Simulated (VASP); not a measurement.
# H on Cu(111): binding against coverage, part 7 of 9

Aim: adsorption energy and work function of H on Cu(111) from low coverage to a full layer.

VASP 6.6.1, plane waves and PAW; the level of theory is named at each step.

So far. Step 15 (The vacuum level with the adsorbate, coverage 3/4 …): The vacuum level lies 4.96 eV above the Fermi level at the upper face; the two faces differ by 0.09 eV, the step that the slab's dipole of 0.012 e·Å makes.

## Step 16: Relaxing the slab, cell 3 x 3, k-mesh 6×6×1

This step: PBE; plane waves and PAW (Cu) (VASP 6.6.1).

System of this step: Cu(111). The cell holds 27 atoms: 27 Cu. Its edges and angles: a = 7.697 Å, b = 7.697 Å, c = 19.190 Å, α = 90.0°, β = 90.0°, γ = 60.0°. It derives from Cu. 3 layers of fcc Cu, cut at this functional's lattice. Vacuum lies along c.

The input, INCAR:

```
SYSTEM = Cu
PREC = Normal
ENCUT = 330
EDIFF = 1E-05
NELM = 120
ISMEAR = 1
SIGMA = 0.15
LREAL = Auto
ALGO = Fast
GGA = PE
NBANDS = 176
LASPH = .TRUE.
LORBIT = 11
LWAVE = .FALSE.
LCHARG = .FALSE.
KPAR = 4
NCORE = 2
IBRION = 2
NSW = 30
ISIF = 2
EDIFFG = -0.03
POTIM = 0.4
MAXMIX = 40
IDIPOL = 3
LDIPOL = .TRUE.
DIPOL = 0.5 0.5 0.5
```

The input, POSCAR:

```
Cu
1.0
    7.6968759839      0.0000000000      0.0000000000
    3.8484379920      6.6656901319      0.0000000000
    0.0000000000      0.0000000000     19.1896486165
Cu
27
Selective dynamics
Direct
    0.1111111100      0.1111111100      0.3908357100  F F F
    0.4444444400      0.1111111100      0.3908357100  F F F
    0.7777777800      0.1111111100      0.3908357100  F F F
    0.1111111100      0.4444444400      0.3908357100  F F F
    0.4444444400      0.4444444400      0.3908357100  F F F
    0.7777777800      0.4444444400      0.3908357100  F F F
    0.1111111100      0.7777777800      0.3908357100  F F F
    0.4444444400      0.7777777800      0.3908357100  F F F
    0.7777777800      0.7777777800      0.3908357100  F F F
    0.8888888900      0.2222222200      0.5000000000  T T T
    0.2222222200      0.2222222200      0.5000000000  T T T
    0.5555555600      0.2222222200      0.5000000000  T T T
    0.8888888900      0.5555555600      0.5000000000  T T T
    0.2222222200      0.5555555600      0.5000000000  T T T
    0.5555555600      0.5555555600      0.5000000000  T T T
    0.8888888900      0.8888888900      0.5000000000  T T T
    0.2222222200      0.8888888900      0.5000000000  T T T
    0.5555555600      0.8888888900      0.5000000000  T T T
    0.0000000000      0.0000000000      0.6091642900  T T T
    0.3333333300      0.0000000000      0.6091642900  T T T
    0.6666666700      0.0000000000      0.6091642900  T T T
    1.0000000000      0.3333333300      0.6091642900  T T T
    0.3333333300      0.3333333300      0.6091642900  T T T
    0.6666666700      0.3333333300      0.6091642900  T T T
    1.0000000000      0.6666666700      0.6091642900  T T T
    0.3333333300      0.6666666700      0.6091642900  T T T
    0.6666666700      0.6666666700      0.6091642900  T T T
```

The input, KPOINTS:

```
Automatic mesh
0
Gamma
6 6 1
0 0 0
```

Potentials, in the order of the species: Cu (PBE family, release 64).

Launch:

```
$ mpirun -np 8 vasp_std
```

The log of the run:

```text
[banner, memory and clock lines left out]
running    8 mpi-ranks, on    1 nodes
[...]
LDA part: xc-table for (Slater+PW92), standard interpolation
 POSCAR, INCAR and KPOINTS ok, starting setup
[...]
entering main loop
       N       E                     dE             d eps       ncg     rms          rms(c)
DAV:   1     0.244710919855E+04    0.24471E+04   -0.96679E+04  2464   0.147E+03
DAV:   2     0.158985500343E+03   -0.22881E+04   -0.22170E+04  2464   0.386E+02
DAV:   3    -0.995345761241E+02   -0.25852E+03   -0.23874E+03  2592   0.182E+02
DAV:   4    -0.113035644924E+03   -0.13501E+02   -0.13148E+02  2632   0.548E+01
[...]
RMM:  22    -0.923469570118E+02   -0.42927E-04   -0.24272E-05  1450   0.268E-02    0.913E-03
RMM:  23    -0.923469674399E+02   -0.10428E-04   -0.68786E-06  1406   0.156E-02    0.325E-03
RMM:  24    -0.923469692976E+02   -0.18577E-05   -0.15197E-06  1338   0.464E-03
   1 F= -.92346969E+02 E0= -.92322051E+02  d E =-.923470E+02
[... from here on, the cycles between the ionic steps are left out ...]
   2 F= -.92350339E+02 E0= -.92325498E+02  d E =-.337006E-02
   3 F= -.92356932E+02 E0= -.92332410E+02  d E =-.996241E-02
   4 F= -.92353588E+02 E0= -.92329827E+02  d E =-.661860E-02
   5 F= -.92358336E+02 E0= -.92334085E+02  d E =-.113666E-01
   6 F= -.92362157E+02 E0= -.92338020E+02  d E =-.382094E-02
   7 F= -.92371880E+02 E0= -.92348070E+02  d E =-.135440E-01
[...]
reached required accuracy - stopping structural energy minimisation
```

Wall time 21 min (8 MPI ranks of AMD EPYC 7R13 (Zen 3), shared host); peak memory 3.2 GiB.

Parts of OUTCAR (step 16):

```text
  Total      -12.6158121    -12.6158121     -4.7188103     -0.0000000      0.0000000      0.0000000
  in kB      -20.5304828    -20.5304828     -7.6792086     -0.0000000      0.0000000      0.0000000
  external PRESSURE =     -16.2467247 kB  Pullay stress =       0.0000000 kB

 POSITION                                       TOTAL-FORCE (eV/Angst)
 -----------------------------------------------------------------------------------
      1.28281      0.74063      7.50000        -0.000000      0.000000      0.024723
      3.84844      0.74063      7.50000        -0.000000      0.000000      0.024723
      6.41406      0.74063      7.50000         0.000000      0.000000      0.024723
      2.56563      2.96253      7.50000         0.000000      0.000000      0.024723
      5.13125      2.96253      7.50000        -0.000000      0.000000      0.024723
      7.69688      2.96253      7.50000        -0.000000      0.000000      0.024723
      3.84844      5.18443      7.50000        -0.000000      0.000000      0.024723
      6.41406      5.18443      7.50000         0.000000      0.000000      0.024723
      8.97969      5.18443      7.50000         0.000000      0.000000      0.024723
      7.69688      1.48126      9.57419        -0.000000     -0.000000     -0.025156
      2.56563      1.48126      9.57419        -0.000000     -0.000000     -0.025156
      5.13125      1.48126      9.57419        -0.000000     -0.000000     -0.025156
      8.97969      3.70316      9.57419        -0.000000     -0.000000     -0.025156
      3.84844      3.70316      9.57419        -0.000000     -0.000000     -0.025156
[...]
-----------------------------------------------------------------------------------
    total drift:                               -0.000033     -0.000019     -0.207106

  FREE ENERGIE OF THE ION-ELECTRON SYSTEM (eV)
  ---------------------------------------------------
  free  energy   TOTEN  =       -92.3718798979 eV

  energy  without entropy=      -92.3004498367  energy(sigma->0) =      -92.34806988

[... 1 part as in an earlier step ...]

[... 3 further parts left out ...]
[key lines of the parts left out:]
E-fermi :  -0.6803
```

Step by step:

| step | energy less that of the first step (eV) | largest force (eV/Å) |
| --- | --- | --- |
| 1 | 0.0000 | 0.1021 |
| 2 | -0.0034 | 0.0890 |
| 3 | -0.0100 | 0.0602 |
| 4 | -0.0066 | 0.1490 |
| 5 | -0.0114 | 0.0895 |
| 6 | -0.0152 | 0.0776 |
| 7 | -0.0249 | 0.0252 |

The atoms that moved most (Å):

| atom | dx | dy | dz | length |
| --- | --- | --- | --- | --- |
| Cu25 | 0.000 | 0.000 | -0.042 | 0.042 |
| Cu26 | 0.000 | 0.000 | -0.042 | 0.042 |
| Cu24 | 0.000 | 0.000 | -0.042 | 0.042 |
| Cu23 | 0.000 | 0.000 | -0.042 | 0.042 |
| Cu21 | 0.000 | 0.000 | -0.042 | 0.042 |
| Cu22 | 0.000 | 0.000 | -0.042 | 0.042 |
| Cu19 | 0.000 | 0.000 | -0.042 | 0.042 |
| Cu27 | 0.000 | 0.000 | -0.042 | 0.042 |

Final coordinates:

```xyz
27
Lattice="7.6969 0.0000 0.0000 3.8484 6.6657 0.0000 0.0000 0.0000 19.1896" Properties=species:S:1:pos:R:3
Cu    1.2828    0.7406    7.5000
Cu    3.8484    0.7406    7.5000
Cu    6.4141    0.7406    7.5000
Cu    2.5656    2.9625    7.5000
Cu    5.1313    2.9625    7.5000
Cu    7.6969    2.9625    7.5000
Cu    3.8484    5.1844    7.5000
Cu    6.4141    5.1844    7.5000
Cu    8.9797    5.1844    7.5000
Cu    7.6969    1.4813    9.5742
Cu    2.5656    1.4813    9.5742
Cu    5.1313    1.4813    9.5742
Cu    8.9797    3.7032    9.5742
Cu    3.8484    3.7032    9.5742
Cu    6.4141    3.7032    9.5742
Cu   10.2625    5.9251    9.5742
Cu    5.1313    5.9251    9.5742
Cu    7.6969    5.9251    9.5742
Cu    0.0000    0.0000   11.6473
Cu    2.5656    0.0000   11.6473
Cu    5.1313    0.0000   11.6473
Cu    8.9797    2.2219   11.6473
Cu    3.8484    2.2219   11.6473
Cu    6.4141    2.2219   11.6473
Cu   10.2625    4.4438   11.6473
Cu    5.1313    4.4438   11.6473
Cu    7.6969    4.4438   11.6473
```

The run ended after 7 ionic steps, 0.025 eV below its first step, once the forces on the free atoms met EDIFFG = -0.03.

## Step 17: The vacuum level, cell 3 x 3, k-mesh 6×6×1

The input, INCAR:

```
SYSTEM = Cu
PREC = Normal
ENCUT = 330
EDIFF = 1E-06
NELM = 120
ISMEAR = 1
SIGMA = 0.15
LREAL = Auto
ALGO = Fast
GGA = PE
NBANDS = 176
LASPH = .TRUE.
LORBIT = 11
LWAVE = .FALSE.
LCHARG = .FALSE.
KPAR = 4
NCORE = 2
IDIPOL = 3
LDIPOL = .TRUE.
DIPOL = 0.5 0.5 0.499
LVHAR = .TRUE.
LVACPOTAV = .TRUE.
```

The input, POSCAR:

```
Cu
1.0
    7.6968759839      0.0000000000      0.0000000000
    3.8484379920      6.6656901319      0.0000000000
    0.0000000000      0.0000000000     19.1896486165
Cu
27
Selective dynamics
Direct
    0.1111111100      0.1111111100      0.3908357100  F F F
    0.4444444400      0.1111111100      0.3908357100  F F F
    0.7777777800      0.1111111100      0.3908357100  F F F
    0.1111111100      0.4444444400      0.3908357100  F F F
    0.4444444400      0.4444444400      0.3908357100  F F F
    0.7777777800      0.4444444400      0.3908357100  F F F
    0.1111111100      0.7777777800      0.3908357100  F F F
    0.4444444400      0.7777777800      0.3908357100  F F F
    0.7777777800      0.7777777800      0.3908357100  F F F
    0.8888888900      0.2222222200      0.4989249559  T T T
    0.2222222200      0.2222222200      0.4989249559  T T T
    0.5555555600      0.2222222200      0.4989249559  T T T
    0.8888888900      0.5555555600      0.4989249559  T T T
    0.2222222200      0.5555555600      0.4989249559  T T T
    0.5555555600      0.5555555600      0.4989249559  T T T
    0.8888888900      0.8888888900      0.4989249559  T T T
    0.2222222200      0.8888888900      0.4989249559  T T T
    0.5555555600      0.8888888900      0.4989249559  T T T
    0.0000000000      0.0000000000      0.6069573749  T T T
    0.3333333300      0.0000000000      0.6069573749  T T T
    0.6666666700      0.0000000000      0.6069573749  T T T
    0.0000000000      0.3333333300      0.6069573749  T T T
    0.3333333300      0.3333333300      0.6069573749  T T T
    0.6666666700      0.3333333300      0.6069573749  T T T
    0.0000000000      0.6666666700      0.6069573749  T T T
    0.3333333300      0.6666666700      0.6069573749  T T T
    0.6666666700      0.6666666700      0.6069573749  T T T
```

KPOINTS is that of step 16.

Launch:

```
$ mpirun -np 8 vasp_std
```

The log of the run:

```text
[... set-up lines as in an earlier step ...]
 entering main loop
       N       E                     dE             d eps       ncg     rms          rms(c)
DAV:   1     0.245099584491E+04    0.24510E+04   -0.96742E+04  2464   0.147E+03
DAV:   2     0.159337872319E+03   -0.22917E+04   -0.22205E+04  2464   0.386E+02
DAV:   3    -0.995613020370E+02   -0.25890E+03   -0.23946E+03  2608   0.182E+02
DAV:   4    -0.113128894121E+03   -0.13568E+02   -0.13197E+02  2648   0.550E+01
[...]
RMM:  22    -0.923670206969E+02   -0.28183E-04   -0.64325E-06  2020   0.908E-03    0.315E-03
RMM:  23    -0.923670252012E+02   -0.45043E-05   -0.25660E-06  1711   0.781E-03    0.424E-03
RMM:  24    -0.923670260964E+02   -0.89518E-06   -0.18766E-06  1541   0.815E-03
 [... a notice as in an earlier step ...]

   1 F= -.92367026E+02 E0= -.92343337E+02  d E =-.710668E-01
```

It took 4.8 min on 8 MPI ranks; peak memory 2.8 GiB; 38 min of CPU time.

OUTCAR, selected parts (step 17):

```text
  Total       -7.7936242     -7.7936242     -0.6049152     -0.0000000      0.0000000      0.0000000
  in kB      -12.6830415    -12.6830415     -0.9844155     -0.0000000      0.0000000      0.0000000
  external PRESSURE =      -8.7834995 kB  Pullay stress =       0.0000000 kB

 POSITION                                       TOTAL-FORCE (eV/Angst)
 -----------------------------------------------------------------------------------
      1.28281      0.74063      7.50000        -0.000000      0.000000      0.021613
      3.84844      0.74063      7.50000        -0.000000     -0.000000      0.021613
      6.41406      0.74063      7.50000         0.000000     -0.000000      0.021613
      2.56563      2.96253      7.50000         0.000000      0.000000      0.021613
      5.13125      2.96253      7.50000        -0.000000      0.000000      0.021613
      7.69688      2.96253      7.50000         0.000000      0.000000      0.021613
      3.84844      5.18443      7.50000         0.000000      0.000000      0.021613
      6.41406      5.18443      7.50000        -0.000000      0.000000      0.021613
      8.97969      5.18443      7.50000         0.000000      0.000000      0.021613
      7.69688      1.48126      9.57419         0.000000     -0.000000     -0.017625
      2.56563      1.48126      9.57419        -0.000000     -0.000000     -0.017625
      5.13125      1.48126      9.57419         0.000000     -0.000000     -0.017625
      8.97969      3.70316      9.57419         0.000000     -0.000000     -0.017625
      3.84844      3.70316      9.57419         0.000000     -0.000000     -0.017625
[...]
-----------------------------------------------------------------------------------
    total drift:                               -0.000051     -0.000030      0.120300

  FREE ENERGIE OF THE ION-ELECTRON SYSTEM (eV)
  ---------------------------------------------------
  free  energy   TOTEN  =       -92.3670260964 eV

  energy  without entropy=      -92.2959593271  energy(sigma->0) =      -92.34333717

[... 2 parts as in an earlier step ...]

[... 1 further part left out ...]
[key lines of the parts left out:]
E-fermi :  -0.6614
```

The vacuum level lies 4.70 eV above the Fermi level at the upper face; both faces agree, as the slab has next to no dipole.

The program found no field-free point at its default tolerance, but its printed level agrees with the flat part of the planar average.

## Step 18: Relaxing the adsorbate, coverage 1/9, k-mesh 6×6×1

This step: PBE; plane waves and PAW (Cu, H) (VASP 6.6.1).

System of this step: Cu27H (Cu(111)). The cell holds 28 atoms: 27 Cu and 1 H. Cell: a = 7.697 Å, b = 7.697 Å, c = 19.190 Å, α = 90.0°, β = 90.0°, γ = 60.0°. It derives from Cu. 1 H over fcc sites of a 3 x 3 cell of Cu(111). Vacuum lies along c.

The input, INCAR:

```
SYSTEM = Cu27H
PREC = Normal
ENCUT = 330
EDIFF = 1E-05
NELM = 120
ISMEAR = 1
SIGMA = 0.15
LREAL = Auto
ALGO = Fast
GGA = PE
NBANDS = 176
LASPH = .TRUE.
LORBIT = 11
LWAVE = .FALSE.
LCHARG = .FALSE.
KPAR = 4
NCORE = 2
IBRION = 2
NSW = 45
ISIF = 2
EDIFFG = -0.03
POTIM = 0.4
MAXMIX = 40
IDIPOL = 3
LDIPOL = .TRUE.
DIPOL = 0.5 0.5 0.504
```

The input, POSCAR:

```
Cu27H
1.0
    7.6968759839      0.0000000000      0.0000000000
    3.8484379920      6.6656901319      0.0000000000
    0.0000000000      0.0000000000     19.1896486165
Cu H
27 1
Selective dynamics
Direct
    0.1111111100      0.1111111100      0.3908357100  F F F
    0.4444444400      0.1111111100      0.3908357100  F F F
    0.7777777800      0.1111111100      0.3908357100  F F F
    0.1111111100      0.4444444400      0.3908357100  F F F
    0.4444444400      0.4444444400      0.3908357100  F F F
    0.7777777800      0.4444444400      0.3908357100  F F F
    0.1111111100      0.7777777800      0.3908357100  F F F
    0.4444444400      0.7777777800      0.3908357100  F F F
    0.7777777800      0.7777777800      0.3908357100  F F F
    0.8888888900      0.2222222200      0.4989249600  T T T
    0.2222222200      0.2222222200      0.4989249600  T T T
    0.5555555600      0.2222222200      0.4989249600  T T T
    0.8888888900      0.5555555600      0.4989249600  T T T
    0.2222222200      0.5555555600      0.4989249600  T T T
    0.5555555600      0.5555555600      0.4989249600  T T T
    0.8888888900      0.8888888900      0.4989249600  T T T
    0.2222222200      0.8888888900      0.4989249600  T T T
    0.5555555600      0.8888888900      0.4989249600  T T T
    0.0000000000      0.0000000000      0.6069573700  T T T
    0.3333333300      0.0000000000      0.6069573700  T T T
    0.6666666700      0.0000000000      0.6069573700  T T T
    0.0000000000      0.3333333300      0.6069573700  T T T
    0.3333333300      0.3333333300      0.6069573700  T T T
    0.6666666700      0.3333333300      0.6069573700  T T T
    0.0000000000      0.6666666700      0.6069573700  T T T
    0.3333333300      0.6666666700      0.6069573700  T T T
    0.6666666700      0.6666666700      0.6069573700  T T T
    0.1111111100      0.1111111100      0.6486465200  T T T
```

KPOINTS is that of step 17.

The projector-augmented-wave data sets are Cu and H (PBE family, release 64).

Launch:

```
$ mpirun -np 8 vasp_std
```

The log of the run:

```text
[banner, memory and clock lines left out]
running    8 mpi-ranks, on    1 nodes
[...]
LDA part: xc-table for (Slater+PW92), standard interpolation
 POSCAR, INCAR and KPOINTS ok, starting setup
[...]
entering main loop
       N       E                     dE             d eps       ncg     rms          rms(c)
DAV:   1     0.246326666654E+04    0.24633E+04   -0.97281E+04  2480   0.148E+03
DAV:   2     0.161052120292E+03   -0.23022E+04   -0.22328E+04  2464   0.389E+02
DAV:   3    -0.103167733325E+03   -0.26422E+03   -0.24511E+03  2616   0.184E+02
DAV:   4    -0.117373736099E+03   -0.14206E+02   -0.13847E+02  2704   0.561E+01
[...]
RMM:  25    -0.959426344593E+02   -0.21158E-04   -0.16846E-06  1392   0.611E-03    0.333E-03
RMM:  26    -0.959426505981E+02   -0.16139E-04   -0.23696E-06  1401   0.584E-03    0.344E-03
RMM:  27    -0.959426521002E+02   -0.15020E-05   -0.65637E-07  1338   0.453E-03
   1 F= -.95942652E+02 E0= -.95924476E+02  d E =-.959427E+02
[... from here on, the cycles between the ionic steps are left out ...]
   2 F= -.95961819E+02 E0= -.95943372E+02  d E =-.191671E-01
   3 F= -.95971190E+02 E0= -.95952420E+02  d E =-.285380E-01
   4 F= -.95974972E+02 E0= -.95956153E+02  d E =-.378185E-02
   5 F= -.95980406E+02 E0= -.95961389E+02  d E =-.921540E-02
   6 F= -.95983687E+02 E0= -.95964567E+02  d E =-.328169E-02
   7 F= -.95985739E+02 E0= -.95966502E+02  d E =-.533393E-02
[...]
reached required accuracy - stopping structural energy minimisation
```

The job ended after 23 min (8 MPI ranks; peak memory 3.3 GiB; 3 h of CPU time).

Parts of OUTCAR (step 18):

```text
  Total       -7.5697248     -7.5697248      0.3349772     -0.0000000      0.0000000     -0.0000000
  in kB      -12.3186762    -12.3186762      0.5451288     -0.0000000      0.0000000     -0.0000000
  external PRESSURE =      -8.0307412 kB  Pullay stress =       0.0000000 kB

 POSITION                                       TOTAL-FORCE (eV/Angst)
 -----------------------------------------------------------------------------------
      1.28281      0.74063      7.50000        -0.000000     -0.000000     -0.034512
      3.84844      0.74063      7.50000         0.035850     -0.020471     -0.040908
      6.41406      0.74063      7.50000        -0.035850     -0.020471     -0.040908
      2.56563      2.96253      7.50000         0.000197      0.041282     -0.040908
      5.13125      2.96253      7.50000        -0.000000     -0.000000      0.021787
      7.69688      2.96253      7.50000        -0.000197      0.041282     -0.040908
      3.84844      5.18443      7.50000        -0.035653     -0.020812     -0.040908
      6.41406      5.18443      7.50000         0.035653     -0.020812     -0.040908
      8.97969      5.18443      7.50000        -0.000000     -0.000000      0.141023
      7.69366      1.48312      9.55302         0.000228     -0.000132      0.008526
      2.56884      1.48312      9.55302        -0.000228     -0.000132      0.008526
      5.13125      1.47828      9.56864         0.000000      0.006506     -0.005134
      8.97969      3.68735      9.57690         0.000000      0.009442     -0.000273
      3.84586      3.70465      9.56864         0.005635     -0.003253     -0.005134
[...]
-----------------------------------------------------------------------------------
    total drift:                               -0.000090     -0.000052      0.062482

  FREE ENERGIE OF THE ION-ELECTRON SYSTEM (eV)
  ---------------------------------------------------
  free  energy   TOTEN  =       -95.9857394306 eV

  energy  without entropy=      -95.9280275337  energy(sigma->0) =      -95.96650213

[... 3 parts as in an earlier step ...]

[... 1 further part left out ...]
[key lines of the parts left out:]
E-fermi :  -0.6873
```

The run ended after 7 ionic steps, 0.043 eV below its first step, once the forces on the free atoms met EDIFFG = -0.03.

(Continued in part 8 of 9.)

[Lines on the potential files, build, host, timing and source positions are cut from VASP's logs without a mark.]

[Logs are printed without paths, hosts, clocks, repeated set-up lines and the standing remarks that a program may print on its own settings, such as how far it seeks lower states.]

[Hosts, paths, dates, database ids (printed as entryN), source tags and the programs' standing remarks are cut or masked in the printed files.]

[Runs that stopped without an error message from VASP are left out.]

[In band tables of VASP the shares of atoms and orbitals are scaled to a sum of 1 inside the atoms' spheres.]
